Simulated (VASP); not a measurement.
Calculation: PBE GGA, VASP's PBE PAW potentials (set 64) (plane waves; VASP).

Input for VASP

File KPOINTS:
```
Automatic
0
Gamma
  5 5 5
```

INCAR:
```
ALGO=Normal
EDIFF=1E-6
ENCUT=400
GGA=PE
ISIF=2
ISMEAR=0
LASPH=.TRUE.
LCHARG=.FALSE.
LMAXMIX=4
LREAL=.FALSE.
LWAVE=.FALSE.
NELM=100
PREC=Accurate
SIGMA=0.01
SYSTEM=KNbO3
```

File POSCAR:
```
KNbO3
4.012970
  1.0000000000   0.0000000000   0.0000000000
  0.0000000000   1.0000000000   0.0000000000
  0.0000000000   0.0000000000   1.0242513649
K Nb O
1 1 3
Direct
  0.5000000000   0.5000000000   0.4999500000
  0.0000000000   0.0000000000   0.0149200000
  0.5000000000   0.0000000000   0.9741400000
  0.0000000000   0.5000000000   0.9741400000
  0.0000000000   0.0000000000   0.4716500000
```

POTCAR, in this order: K_sv Nb_sv O (PBE.64 set). Program: vasp_std.

At this cut-off the stress carries a Pulay error, which pulls relaxed volumes low.

Q: What does the run give for the energy per atom (σ→0), pressure, largest force?

A: 
| Property | Value |
|---|---|
| energy per atom (σ→0) | -7.786 eV/atom |
| pressure | -5.07 GPa |
| largest force | 0.384 eV/Å |

### OSZICAR
```
...
DAV:   9    -0.389305221639E+02    0.19606E-01   -0.11983E-01  1248   0.270E+00    0.575E-01
DAV:  10    -0.389314670485E+02   -0.94488E-03   -0.16038E-02  1232   0.980E-01    0.133E-01
DAV:  11    -0.389316530160E+02   -0.18597E-03   -0.12807E-03  1480   0.285E-01    0.510E-02
DAV:  12    -0.389316894755E+02   -0.36459E-04   -0.22899E-04  1136   0.107E-01    0.298E-02
DAV:  13    -0.389317015423E+02   -0.12067E-04   -0.58559E-05  1216   0.605E-02    0.110E-02
DAV:  14    -0.389317029119E+02   -0.13696E-05   -0.59171E-06  1136   0.195E-02    0.452E-03
DAV:  15    -0.389317029778E+02   -0.65843E-07   -0.83737E-07   784   0.884E-03
   1 F= -.38931703E+02 E0= -.38931703E+02  d E =-.409470E-61
```

The structure comes from a computed database's KNbO3 entry (P4mm); how it stands against other phases isn't given here. The cell was not relaxed at this level. The run is one of a series of settings (KPOINTS 5×5×5 Γ-centred mesh against the base run), some of them coarse on purpose.
